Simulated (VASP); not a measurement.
These are PBE GGA, VASP's PBE PAW potentials (set 64) (plane waves; VASP) values and carry that method's errors.

VASP input:

INCAR:
```
ISMEAR  =  1   # Methfessel-Paxton
GGA  =  PE
PREC  =  Accurate
LASPH  =  .True.   # aspherical one-centre terms
LREAL  =  Auto   # projection in real space or not
EDIFF  =  1E-6
ENCUT  =  300   # plane-wave cut-off (eV)
LCHARG  =  .False.
ISIF  =  2
SIGMA  =  0.5   # width (eV)
LWAVE  =  .False.
NELM  =  100   # most electronic steps
ALGO  =  Normal
SYSTEM  =  Ni3Si
LMAXMIX  =  4
```

KPOINTS:
```
Automatic
0
gamma
 8 6 1
```

### POSCAR
```
Ni3Si
24.68680
  0.1421812467   0.0000000000   0.0000000000
  0.0000000000   0.2010746634   0.0000000000
  0.0000000000   0.0000000000   1.0000000000
Si Ni
4 12
direct
  0.0000000000   0.7857950000   0.3743300000
  0.0000000000   0.2857950000   0.4748650000
  0.0000000000   0.7857950000   0.5754050000
  0.0000000000   0.2857950000   0.6759400000
  0.5000000000   0.5357950000   0.3240600000
  0.5000000000   0.0357950000   0.3240600000
  0.0000000000   0.2857950000   0.3743300000
  0.5000000000   0.0357950000   0.4245990000
  0.5000000000   0.5357950000   0.4245990000
  0.0000000000   0.7857950000   0.4748650000
  0.5000000000   0.5357950000   0.5251350000
  0.5000000000   0.0357950000   0.5251350000
  0.0000000000   0.2857950000   0.5754050000
  0.5000000000   0.0357950000   0.6256700000
  0.5000000000   0.5357950000   0.6256700000
  0.0000000000   0.7857950000   0.6759400000
```

POTCAR, in this order: Si Ni (PBE.64 set). Program: vasp_std.

What VASP printed:

**OSZICAR**
```
       N       E                     dE             d eps       ncg     rms          rms(c)
DAV:   1     0.824625430340E+03    0.82463E+03   -0.44495E+04  3280   0.118E+03
DAV:   2    -0.293296268214E+02   -0.85396E+03   -0.82609E+03  3328   0.332E+02
DAV:   3    -0.100966107919E+03   -0.71636E+02   -0.68432E+02  3533   0.130E+02
DAV:   4    -0.103590173126E+03   -0.26241E+01   -0.25887E+01  3662   0.236E+01
DAV:   5    -0.103694969120E+03   -0.10480E+00   -0.10465E+00  4232   0.408E+00    0.366E+01
DAV:   6    -0.110067222851E+03   -0.63723E+01   -0.24648E+02  3782   0.149E+02    0.432E+01
DAV:   7    -0.974261656690E+02    0.12641E+02   -0.90696E+01  3814   0.136E+02    0.395E+01
DAV:   8    -0.112978665554E+03   -0.15552E+02   -0.11286E+02  4779   0.130E+02    0.569E+01
DAV:   9    -0.102602090423E+03    0.10377E+02   -0.10630E+02  4859   0.813E+01    0.359E+01
DAV:  10    -0.955902187472E+02    0.70119E+01   -0.37080E+01  5491   0.803E+01    0.308E+01
DAV:  11    -0.907236537760E+02    0.48666E+01   -0.20561E+01  4916   0.456E+01    0.113E+01
DAV:  12    -0.903068449826E+02    0.41681E+00   -0.70355E+00  4686   0.438E+01    0.117E+01
DAV:  13    -0.897148106648E+02    0.59203E+00   -0.35558E+00  4288   0.282E+01    0.591E+00
DAV:  14    -0.899419352127E+02   -0.22712E+00   -0.26628E+00  4244   0.262E+01    0.823E+00
DAV:  15    -0.896292156591E+02    0.31272E+00   -0.14661E+00  4170   0.216E+01    0.431E+00
DAV:  16    -0.895628097283E+02    0.66406E-01   -0.56005E-01  4265   0.125E+01    0.271E+00
DAV:  17    -0.895358341163E+02    0.26976E-01   -0.23645E-01  4471   0.784E+00    0.168E+00
DAV:  18    -0.895421849055E+02   -0.63508E-02   -0.82165E-02  4251   0.418E+00    0.190E+00
DAV:  19    -0.895327101754E+02    0.94747E-02   -0.53654E-02  3825   0.384E+00    0.117E+00
DAV:  20    -0.895277076146E+02    0.50026E-02   -0.55659E-02  4398   0.270E+00    0.880E-01
DAV:  21    -0.895240380585E+02    0.36696E-02   -0.16977E-02  4107   0.152E+00    0.330E-01
DAV:  22    -0.895236799612E+02    0.35810E-03   -0.22003E-03  4132   0.636E-01    0.165E-01
DAV:  23    -0.895238546662E+02   -0.17471E-03   -0.15256E-03  3565   0.360E-01    0.149E-01
DAV:  24    -0.895238715935E+02   -0.16927E-04   -0.84603E-04  4444   0.332E-01    0.979E-02
DAV:  25    -0.895240101667E+02   -0.13857E-03   -0.28961E-04  3847   0.230E-01    0.439E-02
DAV:  26    -0.895242837065E+02   -0.27354E-03   -0.13945E-04  3630   0.107E-01    0.365E-02
DAV:  27    -0.895243881242E+02   -0.10442E-03   -0.38496E-05  3503   0.593E-02    0.216E-02
DAV:  28    -0.895244849631E+02   -0.96839E-04   -0.21525E-05  3651   0.364E-02    0.106E-02
DAV:  29    -0.895245375342E+02   -0.52571E-04   -0.82766E-06  3380   0.209E-02    0.517E-03
DAV:  30    -0.895245707821E+02   -0.33248E-04   -0.41717E-06  2724   0.117E-02    0.521E-03
DAV:  31    -0.895245933777E+02   -0.22596E-04   -0.17518E-06  2343   0.839E-03    0.413E-03
DAV:  32    -0.895246160506E+02   -0.22673E-04   -0.84324E-07  2078   0.909E-03    0.392E-03
DAV:  33    -0.895246426239E+02   -0.26573E-04   -0.13220E-06  2230   0.912E-03    0.244E-03
DAV:  34    -0.895246564222E+02   -0.13798E-04   -0.79414E-07  2082   0.490E-03    0.288E-03
DAV:  35    -0.895246587052E+02   -0.22831E-05   -0.24177E-07  2001   0.472E-03    0.118E-03
DAV:  36    -0.895246591150E+02   -0.40981E-06   -0.57426E-08  1823   0.962E-04
   1 F= -.89524659E+02 E0= -.89621558E+02  d E =0.290696E+00
```

OUTCAR:
```
------------------------ aborting loop because EDIFF is reached ----------------------------------------
  FORCE on cell =-STRESS in cart. coord.  units (eV):
  Direction    XX          YY          ZZ          XY          YZ          ZX
  --------------------------------------------------------------------------------------
  Total       -6.5390729     -9.3183973     -5.3545797      0.0000000      0.0000000      0.0000000
  in kB      -24.3574991    -34.7102499    -19.9453611      0.0000000      0.0000000      0.0000000
  external PRESSURE =     -26.3377034 kB  Pullay stress =       0.0000000 kB
  volume of cell :      430.12
      direct lattice vectors                 reciprocal lattice vectors
     3.510000000  0.000000000  0.000000000     0.284900285  0.000000000  0.000000000
     0.000000000  4.963890000  0.000000000     0.000000000  0.201454907  0.000000000
     0.000000000  0.000000000 24.686800000     0.000000000  0.000000000  0.040507478
 POSITION                                       TOTAL-FORCE (eV/Angst)
 -----------------------------------------------------------------------------------
      0.00000      3.90060      9.24101         0.000000      0.000000     -0.629344
      0.00000      1.41865     11.72290         0.000000      0.000000     -0.145741
      0.00000      3.90060     14.20491         0.000000      0.000000      0.141652
      0.00000      1.41865     16.68680         0.000000      0.000000     -1.191954
      1.75500      2.65963      8.00000         0.000000      0.398364      0.701977
      1.75500      0.17768      8.00000         0.000000     -0.398364      0.701977
      0.00000      1.41865      9.24101         0.000000      0.000000     -0.287037
      1.75500      0.17768     10.48199         0.000000     -0.012163     -0.106523
      1.75500      2.65963     10.48199         0.000000      0.012163     -0.106523
      0.00000      3.90060     11.72290         0.000000      0.000000     -0.089575
      1.75500      2.65963     12.96390         0.000000     -0.025230      0.027055
      1.75500      0.17768     12.96390         0.000000      0.025230      0.027055
      0.00000      1.41865     14.20491         0.000000      0.000000     -0.054534
      1.75500      0.17768     15.44579         0.000000      0.029136      0.686249
      1.75500      2.65963     15.44579         0.000000     -0.029136      0.686249
      0.00000      3.90060     16.68680         0.000000      0.000000     -0.360983
 -----------------------------------------------------------------------------------
    total drift:                               -0.000000      0.000090     -0.000481
  FREE ENERGIE OF THE ION-ELECTRON SYSTEM (eV)
  ---------------------------------------------------
  free  energy   TOTEN  =       -89.5246591150 eV

  energy  without entropy=      -89.8153554427  energy(sigma->0) =      -89.62155789
```
(Selected blocks of OUTCAR.)

**OUTCAR**
```
 val. band max:        1.6362227686   @ k =   0.0000   0.5000   0.0000

 cond. band min:       1.6551190008   @ k =   0.1250   0.1667   0.0000


 Fermi energy:         1.6398075898

 k-point     1 :       0.0000    0.0000    0.0000
  band No.  band energies     occupation
      1      -9.9936      2.00000
      2      -9.0435      2.00000
      3      -7.7468      2.00000
      4      -6.6733      2.00000
      5      -4.2390      2.00000
      6      -4.0850      2.00000
      7      -3.5626      2.00000
      8      -3.5207      2.00000
      9      -3.1118      2.00000
     10      -2.9855      2.00000
     11      -2.7592      2.00000
     12      -2.3066      2.00000
     13      -2.2860      2.00000
     14      -2.0782      2.00000
     15      -2.0547      2.00000
     16      -1.9385      2.00000
     17      -1.9349      2.00000
     18      -1.7786      2.00000
     19      -1.7404      2.00000
     20      -1.6388      2.00000
     21      -1.4898      2.00000
     22      -1.4348      2.00000
     23      -1.3570      2.00000
     24      -1.3037      2.00000
     25      -1.2908      2.00000
     26      -1.1201      2.00000
     27      -0.9174      2.00000
     28      -0.8169      2.00000
     29      -0.8152      2.00000
     30      -0.8145      2.00000
     31      -0.4901      2.00000
     32      -0.4847      2.00000
     33      -0.3049      2.00000
     34      -0.2509      2.00000
     35      -0.2311      2.00000
     36      -0.1853      2.00000
     37      -0.0198      2.00003
     38       0.0635      2.00008
     39       0.1121      2.00014
     40       0.1241      2.00016
     41       0.1896      2.00032
     42       0.1914      2.00033
     43       0.2716      2.00076
     44       0.2747      2.00078
     45       0.2883      2.00089
     46       0.3293      2.00133
     47       0.3984      2.00250
     48       0.4335      2.00339
     49       0.5584      2.00912
     50       0.5690      2.00986
     51       0.7160      2.02534
...
```

At this cut-off the stress carries a Pulay error, which pulls relaxed volumes low. The cell holds a wide vacuum, so values per volume refer to the whole cell.

The cell is a sheet with vacuum, built from a generated structure. The run is not spin-polarised, so no magnetic state was tried.
